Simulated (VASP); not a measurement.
Calculation: PBEsol GGA, VASP's PBE PAW potentials (set 64) (plane waves; VASP).

Input for VASP

File KPOINTS:
```
Automatic mesh
0
Gamma
5 5 5
0 0 0
```

### POSCAR
```
Al2O3
1.0
  4.5528304563  -2.3870392077  -0.0010807279
  4.5528304563   2.3870392077  -0.0010807279
  3.3022465746   0.0000000000   3.9397194077
Al O
4 6
direct
  0.8520018996   0.8520018996   0.8520018996
  0.3520018996   0.3520018996   0.3520018996
  0.1479981004   0.1479981004   0.1479981004
  0.6479981004   0.6479981004   0.6479981004
  0.4440511700   0.0559488300   0.7500000000
  0.0559488300   0.7500000000   0.4440511700
  0.5559488300   0.9440511700   0.2500000000
  0.2500000000   0.5559488300   0.9440511700
  0.9440511700   0.2500000000   0.5559488300
  0.7500000000   0.4440511700   0.0559488300
```

**INCAR**
```
# general
SYSTEM = Al2O3
PREC   = Accurate
ENCUT  = 520
LREAL  = .FALSE.
LASPH  = .TRUE.

# electronic loop
EDIFF  = 1E-6
NELM   = 100
ALGO   = Normal

# smearing
ISMEAR = 0
SIGMA  = 0.05

# functional
GGA    = PS

# ions
IBRION = 2
NSW    = 60
ISIF   = 3
EDIFFG = -0.02

# output
LWAVE  = .FALSE.
LCHARG = .FALSE.
```

POTCAR, in this order: Al O (PBE.64 set). Program: vasp_std.

What VASP printed:

File OSZICAR:
```
       N       E                     dE             d eps       ncg     rms          rms(c)
DAV:   1     0.248936145603E+03    0.24894E+03   -0.25686E+04  1140   0.152E+03
DAV:   2    -0.722402508882E+02   -0.32118E+03   -0.31168E+03  1484   0.315E+02
DAV:   3    -0.857829367033E+02   -0.13543E+02   -0.13504E+02  1368   0.712E+01
DAV:   4    -0.859007072076E+02   -0.11777E+00   -0.11764E+00  1368   0.752E+00
DAV:   5    -0.859023358832E+02   -0.16287E-02   -0.16284E-02  1344   0.881E-01    0.165E+01
DAV:   6    -0.787466146297E+02    0.71557E+01   -0.31077E+01  1350   0.306E+01    0.602E+00
DAV:   7    -0.786930106233E+02    0.53604E-01   -0.57874E-01  1338   0.434E+00    0.316E+00
DAV:   8    -0.786634735532E+02    0.29537E-01   -0.53427E-02  1368   0.210E+00    0.619E-01
DAV:   9    -0.786640623230E+02   -0.58877E-03   -0.98283E-03  1344   0.616E-01    0.315E-01
DAV:  10    -0.786643523664E+02   -0.29004E-03   -0.41754E-04  1368   0.144E-01    0.563E-02
DAV:  11    -0.786643193233E+02    0.33043E-04   -0.25808E-04  1356   0.948E-02    0.256E-02
DAV:  12    -0.786643198413E+02   -0.51796E-06   -0.14124E-05  1362   0.246E-02    0.428E-03
DAV:  13    -0.786643194349E+02    0.40636E-06   -0.21465E-06   882   0.883E-03
   1 F= -.78664319E+02 E0= -.78664319E+02  d E =-.786643E+02
```

### OUTCAR
```
------------------------ aborting loop because EDIFF is reached ----------------------------------------
  FORCE on cell =-STRESS in cart. coord.  units (eV):
  Direction    XX          YY          ZZ          XY          YZ          ZX
  --------------------------------------------------------------------------------------
  Total       -0.0317863     -0.0010228     -0.0041209      0.0000000     -0.0000000     -0.0097626
  in kB       -0.5946037     -0.0191327     -0.0770863      0.0000000     -0.0000000     -0.1826215
  external PRESSURE =      -0.2302742 kB  Pullay stress =       0.0000000 kB
  volume of cell :       85.65
      direct lattice vectors                 reciprocal lattice vectors
     4.552830456 -2.387039208 -0.001080728     0.109799946 -0.209464511 -0.092033583
     4.552830456  2.387039208 -0.001080728     0.109799946  0.209464511 -0.092033583
     3.302246575  0.000000000  3.939719408     0.000060240  0.000000000  0.253774691
 POSITION                                       TOTAL-FORCE (eV/Angst)
 -----------------------------------------------------------------------------------
     10.57156      0.00000      3.35481         0.011934      0.000000      0.003787
      4.36761      0.00000      1.38603         0.011934      0.000000      0.003787
      1.83635      0.00000      0.58275        -0.011934      0.000000     -0.003787
      8.04030      0.00000      2.55153        -0.011934      0.000000     -0.003787
      4.75310     -0.92642      2.95425        -0.000000     -0.011509      0.000000
      5.13571      1.65673      1.74857        -0.003015      0.005754      0.009500
      7.65481      0.92642      0.98331        -0.000000      0.011509      0.000000
      6.78684      0.73031      3.71843        -0.003015     -0.005754      0.009500
      7.27219     -1.65673      2.18899         0.003015     -0.005754     -0.009500
      5.62107     -0.73031      0.21913         0.003015      0.005754     -0.009500
 -----------------------------------------------------------------------------------
    total drift:                                0.000000     -0.000000      0.000000
  FREE ENERGIE OF THE ION-ELECTRON SYSTEM (eV)
  ---------------------------------------------------
  free  energy   TOTEN  =       -78.6643194349 eV

  energy  without entropy=      -78.6643194349  energy(sigma->0) =      -78.66431943

 reached required accuracy - stopping structural energy minimisation
```
(Selected blocks of OUTCAR.)

The compound is Al2O3 in the corundum structure. It was relaxed first. The start is the result of an earlier pass.
